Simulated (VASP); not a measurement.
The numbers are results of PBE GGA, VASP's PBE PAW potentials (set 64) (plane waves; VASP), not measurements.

Input for VASP

### KPOINTS
```
Automatic mesh
0
Gamma
14 14 2
0 0 0
```

### POSCAR
```
Ir, (111) planes slid
1
    2.7152900000     0.0000000000     0.0000000000
   -1.3576450000     2.3515100000     0.0000000000
   -0.6788230000    -0.3919180000    19.9532250000
Ir
9
Direct
  0.0000330000   0.0000170000   0.0001000000
  0.7037370000   0.3518690000   0.1112110000
  0.4074410000   0.7037200000   0.2223220000
  0.1111440000   0.0555720000   0.3334330000
  0.8148480000   0.4074240000   0.4445440000
  0.5185520000   0.7592760000   0.5556560000
  0.2222560000   0.1111280000   0.6667670000
  0.9259590000   0.4629800000   0.7778780000
  0.6296630000   0.8148310000   0.8889890000
```

INCAR:
```
SYSTEM  =  Ir, (111) planes slid
PREC  =  Normal; ENCUT  =  400; LREAL  =  Auto
LASPH  =  .TRUE.; SYMPREC  =  1E-4
EDIFF  =  1E-6; NELM  =  100; NELMIN  =  4
ALGO  =  Normal; LMAXMIX  =  6
ISMEAR  =  1; SIGMA  =  0.1
GGA  =  PE
LWAVE  =  .FALSE.; LCHARG  =  .FALSE.; LORBIT  =  11
LVHAR  =  .TRUE.
```

POTCAR, in this order: Ir (PBE.64 set). Program: vasp_std. Read from the step before: WAVECAR.

Output of the run:

### OSZICAR
```
       N       E                     dE             d eps       ncg     rms          rms(c)
DAV:   1    -0.788169819121E+02   -0.78817E+02   -0.62846E-01 21600   0.481E+00    0.305E+00
DAV:   2    -0.928762215488E+02   -0.14059E+02   -0.73711E+01 21544   0.599E+01    0.397E+01
DAV:   3    -0.784199439969E+02    0.14456E+02   -0.39755E+01 21656   0.431E+01    0.568E+00
DAV:   4    -0.787074292255E+02   -0.28749E+00   -0.65783E+00 17416   0.921E+00    0.186E+00
DAV:   5    -0.787144741923E+02   -0.70450E-02   -0.54647E-01 17328   0.426E+00    0.886E-01
DAV:   6    -0.787125390456E+02    0.19351E-02   -0.60189E-02 16784   0.178E+00    0.558E-01
DAV:   7    -0.787097991333E+02    0.27399E-02   -0.16856E-02 18136   0.916E-01    0.266E-01
DAV:   8    -0.787098948133E+02   -0.95680E-04   -0.10179E-03 12312   0.212E-01    0.256E-01
DAV:   9    -0.787098734916E+02    0.21322E-04   -0.61388E-05 17144   0.309E-02    0.252E-01
DAV:  10    -0.787099418958E+02   -0.68404E-04   -0.55120E-04 17392   0.144E-01    0.226E-01
DAV:  11    -0.787098893209E+02    0.52575E-04   -0.30663E-04 16888   0.144E-01    0.208E-01
DAV:  12    -0.787098513783E+02    0.37943E-04   -0.14985E-04 17824   0.943E-02    0.198E-01
DAV:  13    -0.787098361370E+02    0.15241E-04   -0.22729E-05 15720   0.341E-02    0.183E-01
DAV:  14    -0.787097926997E+02    0.43437E-04   -0.64185E-05 16856   0.481E-02    0.145E-01
DAV:  15    -0.787097869757E+02    0.57239E-05   -0.76006E-06 11344   0.166E-02    0.136E-01
DAV:  16    -0.787097835632E+02    0.34126E-05   -0.20562E-06  8128   0.791E-03    0.131E-01
DAV:  17    -0.787097797493E+02    0.38139E-05   -0.23244E-06  8656   0.791E-03    0.123E-01
DAV:  18    -0.787097692451E+02    0.10504E-04   -0.28185E-05 14056   0.293E-02    0.922E-02
DAV:  19    -0.787097681656E+02    0.10795E-05   -0.28323E-06  8312   0.111E-02    0.868E-02
DAV:  20    -0.787097680630E+02    0.10258E-06   -0.30197E-07  6496   0.336E-03
   1 F= -.78709768E+02 E0= -.78710808E+02  d E =0.312018E-02
```

**OUTCAR**
```
------------------------ aborting loop because EDIFF is reached ----------------------------------------
  FORCE on cell =-STRESS in cart. coord.  units (eV):
  Direction    XX          YY          ZZ          XY          YZ          ZX
  --------------------------------------------------------------------------------------
  Total        8.5810760      7.5274056     14.2182658      0.9125049      2.1430474      3.7118671
  in kB      107.9136005     94.6628876    178.8055776     11.4754481     26.9504618     46.6795710
  external PRESSURE =     127.1273552 kB  Pullay stress =       0.0000000 kB
  volume of cell :      127.40
      direct lattice vectors                 reciprocal lattice vectors
     2.715290000  0.000000000  0.000000000     0.368284787  0.212629332  0.016705743
    -1.357645000  2.351510000  0.000000000     0.000000000  0.425258664  0.008352862
    -0.678823000 -0.391918000 19.953225000     0.000000000  0.000000000  0.050117212
 POSITION                                       TOTAL-FORCE (eV/Angst)
 -----------------------------------------------------------------------------------
     -0.00000      0.00000      0.00200         0.960504      0.554547      3.184816
      1.35764      0.78384      2.21902         0.167892      0.096933     -0.001383
      0.00000      1.56767      4.43604         0.055964      0.032311     -0.007875
     -0.00000     -0.00000      6.65306         0.000082      0.000048      0.000343
      1.35764      0.78384      8.87009         0.000000     -0.000000      0.000000
     -0.00000      1.56767     11.08713        -0.000082     -0.000048     -0.000343
      0.00000      0.00000     13.30415        -0.055964     -0.032311      0.007875
      1.35764      0.78384     15.52117        -0.167892     -0.096933      0.001383
      0.00000      1.56767     17.73820        -0.960504     -0.554547     -3.184816
 -----------------------------------------------------------------------------------
    total drift:                                0.000283      0.000001      0.000454
  FREE ENERGIE OF THE ION-ELECTRON SYSTEM (eV)
  ---------------------------------------------------
  free  energy   TOTEN  =       -78.7097680630 eV

  energy  without entropy=      -78.7128882446  energy(sigma->0) =      -78.71080812

 total charge

# of ion       s       p       d       tot
------------------------------------------
    1        0.698   0.744   7.049   8.491
    2        0.676   0.740   6.973   8.389
    3        0.674   0.741   6.980   8.396
    4        0.674   0.741   6.980   8.394
    5        0.674   0.741   6.977   8.393
    6        0.674   0.741   6.980   8.394
    7        0.674   0.741   6.980   8.396
    8        0.676   0.740   6.973   8.389
    9        0.698   0.744   7.049   8.491
--------------------------------------------------
tot          6.119   6.674  62.941  75.734
```
(Selected blocks of OUTCAR.)

The cell is a supercell, built from Ir (fcc). VASP warned that the highest band is occupied, so more bands are needed.
